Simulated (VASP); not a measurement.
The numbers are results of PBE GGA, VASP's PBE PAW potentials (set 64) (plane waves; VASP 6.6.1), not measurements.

VASP input:

### POSCAR
```
Ru
1
    1.3550000000    -2.3469290000     0.0000000000
    1.3550000000     2.3469290000     0.0000000000
    0.0000000000     0.0000000000     4.2800000000
Ru
2
Direct
  0.3342250000   0.6672760000   0.2535070000
  0.6657750000   0.3327240000   0.7464930000
```

### INCAR
```
! general
SYSTEM =Ru
PREC   =Accurate
ENCUT  =300
LREAL  =.FALSE.
LASPH  =.TRUE.

! electronic loop
EDIFF  =1E-6
NELM   =100
ALGO   =Normal
LMAXMIX=4

! smearing
ISMEAR =-1
SIGMA  =0.136

! functional
GGA    =PE

! ions
ISIF   =2

! output
LWAVE  =.FALSE.
LCHARG =.FALSE.
```

**KPOINTS**
```
Automatic mesh
0
Gamma
9 9 5
0 0 0
```

POTCAR, in this order: Ru_pv (PBE.64 set). Program: vasp_std.

Output of the run:

File OSZICAR:
```
       N       E                     dE             d eps       ncg     rms          rms(c)
DAV:   1     0.196666442339E+03    0.19667E+03   -0.13804E+04  7606   0.117E+03
DAV:   2    -0.155640960865E+02   -0.21223E+03   -0.20740E+03  7892   0.391E+02
DAV:   3    -0.198265379729E+02   -0.42624E+01   -0.41897E+01  7600   0.601E+01
DAV:   4    -0.198674626703E+02   -0.40925E-01   -0.40838E-01  9358   0.521E+00
DAV:   5    -0.198681950267E+02   -0.73236E-03   -0.73233E-03  8024   0.533E-01    0.175E+01
DAV:   6    -0.186439536254E+02    0.12242E+01   -0.32175E+00  7360   0.187E+01    0.474E+00
DAV:   7    -0.185528267366E+02    0.91127E-01   -0.27943E-01  7478   0.501E+00    0.111E+00
DAV:   8    -0.185440315344E+02    0.87952E-02   -0.64759E-03  7432   0.956E-01    0.235E-01
DAV:   9    -0.185438649485E+02    0.16659E-03   -0.55141E-04  9362   0.257E-01    0.450E-02
DAV:  10    -0.185438746291E+02   -0.96806E-05   -0.13156E-05  8088   0.316E-02    0.708E-03
DAV:  11    -0.185438740827E+02    0.54641E-06   -0.11681E-06  4674   0.106E-02
   1 F= -.18543874E+02 E0= -.18498992E+02  d E =-.897633E-01
```

**OUTCAR**
```
------------------------ aborting loop because EDIFF is reached ----------------------------------------
  FORCE on cell =-STRESS in cart. coord.  units (eV):
  Direction    XX          YY          ZZ          XY          YZ          ZX
  --------------------------------------------------------------------------------------
  Total        0.5195139      0.5296964      0.5307942      0.0153834     -0.0010338      0.0032613
  in kB       30.5769915     31.1763025     31.2409145      0.9054214     -0.0608437      0.1919476
  external PRESSURE =      30.9980695 kB  Pullay stress =       0.0000000 kB
  volume of cell :       27.22
      direct lattice vectors                 reciprocal lattice vectors
     1.355000000 -2.346929000  0.000000000     0.369003690 -0.213044366  0.000000000
     1.355000000  2.346929000  0.000000000     0.369003690  0.213044366  0.000000000
     0.000000000  0.000000000  4.280000000     0.000000000  0.000000000  0.233644860
 POSITION                                       TOTAL-FORCE (eV/Angst)
 -----------------------------------------------------------------------------------
      1.35703      0.78165      1.08501        -0.028712      0.009378     -0.383928
      1.35297     -0.78165      3.19499         0.028712     -0.009378      0.383928
 -----------------------------------------------------------------------------------
    total drift:                                0.000000      0.000000     -0.000000
  FREE ENERGIE OF THE ION-ELECTRON SYSTEM (eV)
  ---------------------------------------------------
  free  energy   TOTEN  =       -18.5438740827 eV

  energy  without entropy=      -18.4541108244  energy(sigma->0) =      -18.49899245
```
(Selected blocks of OUTCAR.)

At this cut-off the stress carries a Pulay error, which pulls relaxed volumes low.

The structure is a typed Ru crystal (P6_3/mmc). The cell was not relaxed at this level, atoms are displaced from their ideal sites.
